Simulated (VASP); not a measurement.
## Cu5C2: single point with optB86b-vdW

Cu5C2, a slab with vacuum:

```
Cu C
1.0
     2.55600    0.00000    0.00000
    -1.27800    2.21356    0.00000
     0.00000    0.00000   24.24800
Cu C
5 2
Direct
  0.00000 0.00000 0.26806
  0.33333 0.66667 0.35413
  0.66667 0.33333 0.44020
  0.00000 0.00000 0.52627
  0.33333 0.66667 0.61234
  0.33333 0.66667 0.73194
  0.66667 0.33333 0.73194
```

The cell was built by a generator and needn't be a form met in nature.

```yaml
Program: VASP 6.6.1
Task: single point
Functional: optB86b-vdW
Potentials_or_basis: VASP PAW PBE potentials, release 64 (Cu, C)
Cutoff: 520 eV
k_mesh: 12 × 12 × 1
Occupations: fermi-dirac, width 0.05 eV
Spin: no spin polarisation
```

| Property | Result |
| --- | --- |
| Largest force | 0.224 eV/Å |
| Band gap on the k mesh | none (metal or under the smearing width) |

Forces on the atoms (eV/Å):
```
Cu   0.000  0.000  0.114
Cu   0.000  0.000  0.026
Cu   0.000  0.000  0.018
Cu   0.000  0.000  0.007
Cu   0.000  0.000 -0.224
C    0.000  0.000 -0.017
C    0.000  0.000  0.076
```

Levels at points of the mesh, in eV from the Fermi level:
| k point | band 29 | band 30 | band 31 | band 32 | band 33 | band 34 | band 35 | band 36 |
| --- | --- | --- | --- | --- | --- | --- | --- | --- |
| (0.00, 0.00, 0.00) | -1.97 | -1.76 | -1.76 | -1.64 | -1.64 | -0.84 | 0.02 | 3.09 |
| (0.50, 0.00, 0.00) | -1.38 | -0.41 | 0.33 | 0.81 | 1.20 | 1.52 | 1.71 | 4.12 |

It took 5.1 min on 1 thread of Intel(R) Xeon(R) 6975P-C (Granite Rapids), on a shared host, peak memory 0.64 GiB.

Caveat: the PAW data sets were made with another functional, which shifts forces and pressure a little.
